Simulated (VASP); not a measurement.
These are LDA (Ceperley-Alder, Perdew-Zunger), VASP's LDA PAW potentials (set 64) (plane waves; VASP 6.6.1) values and carry that method's errors.

Input for VASP

INCAR:
```
ALGO=Normal
EDIFF=1E-6
EDIFFG=-0.02
ENCUT=500
IBRION=2
ISIF=3
ISMEAR=1
LASPH=.TRUE.
LCHARG=.FALSE.
LMAXMIX=4
LREAL=.FALSE.
LWAVE=.FALSE.
NELM=100
NSW=40
PREC=Accurate
PSTRESS=100
SIGMA=0.1
SYSTEM=Sn
```

File KPOINTS:
```
Automatic mesh
0
Gamma
14 14 14
0 0 0
```

POSCAR:
```
Sn
1.0
 -2.7758036970   2.7758036970   1.5013914570
  2.7758036970  -2.7758036970   1.5013914570
  2.7758036970   2.7758036970  -1.5013914570
Sn
2
Cart
  2.7758036970   0.0000000000   0.7506957285
  2.7758036970   2.7758036970   1.5013914570
```

POTCAR, in this order: Sn_d (LDA.64 set). Program: vasp_std.

Unless said otherwise, spin-orbit coupling is left out, though it shifts the bands of the heavy elements here.

### Question
Predict the energy per atom (σ→0) and band gap (on the k-mesh).

### Answer

| Quantity | Result |
|---|---|
| energy per atom (σ→0) | -4.403 eV/atom |
| band gap (on the k-mesh) | none (metal, semimetal or under 0.01 eV) |

**OSZICAR**
```
...
   1 F= -.59155592E+01 E0= -.59156510E+01  d E =-.591556E+01
       N       E                     dE             d eps       ncg     rms          rms(c)
DAV:   1    -0.880649361657E+01   -0.27773E-02   -0.26520E-02 10556   0.162E+00    0.156E-01
DAV:   2    -0.880580114490E+01    0.69247E-03   -0.15075E-03 10258   0.700E-01    0.927E-02
DAV:   3    -0.880546315591E+01    0.33799E-03   -0.84961E-04 11810   0.451E-01    0.146E-02
DAV:   4    -0.880547070041E+01   -0.75445E-05   -0.13712E-04  9494   0.160E-01    0.735E-03
DAV:   5    -0.880547020127E+01    0.49914E-06   -0.43301E-06  9098   0.378E-02
   2 F= -.59156257E+01 E0= -.59156623E+01  d E =-.664446E-04
```

The compound is Sn in the beta structure. This run relaxes it under an external pressure of 10 GPa, from a cell already close to relaxed at that pressure. F and E0 in OSZICAR include the pressure–volume term, which the energy per atom in the table leaves out. Symmetry was kept, so distortions that lower it aren't found.
